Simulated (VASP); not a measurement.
Collinear spin orders of FeCo (space group Pm-3m), all at the same fixed lattice (one order's cell is shown).

Here is the system:

```xyz
2
Lattice="2.8390 0.0000 0.0000 0.0000 2.8390 0.0000 0.0000 0.0000 2.8390" Properties=species:S:1:pos:R:3 pbc="T T T"
Fe     0.0000     0.0000     0.0000
Co     1.4195     1.4195     1.4195
```

The numbers are results of PBE GGA, VASP's PBE PAW potentials (set 64) (plane waves; VASP), not measurements. Settings: 400 eV cut-off, 14×14×14 Γ-centred mesh, Gaussian smearing of 0.050 eV, potentials Fe Co.

The cells have different k-meshes, which leaves a few meV/atom of noise. The run has a spin-polarised start.

**Question.** Which of these orders lies lowest, and by how much: moments alternating along a1 (doubled cell); moments of sites 2 reversed; ferromagnetic?

**Answer.** The order «ferromagnetic» lies lowest, by 233.7 meV/atom.
```json
[
 {"order": "moments alternating along a1 (doubled cell)", "energy over the lowest (meV/atom)": "233.7", "largest site moment (μB)": "2.81"},
 {"order": "moments of sites 2 reversed", "energy over the lowest (meV/atom)": "558.0", "largest site moment (μB)": "1.22"},
 {"order": "ferromagnetic", "energy over the lowest (meV/atom)": "0.0", "largest site moment (μB)": "2.78"}
]
```

The structure comes from a computed database's FeCo entry (Pm-3m); how it stands against other phases isn't given here.
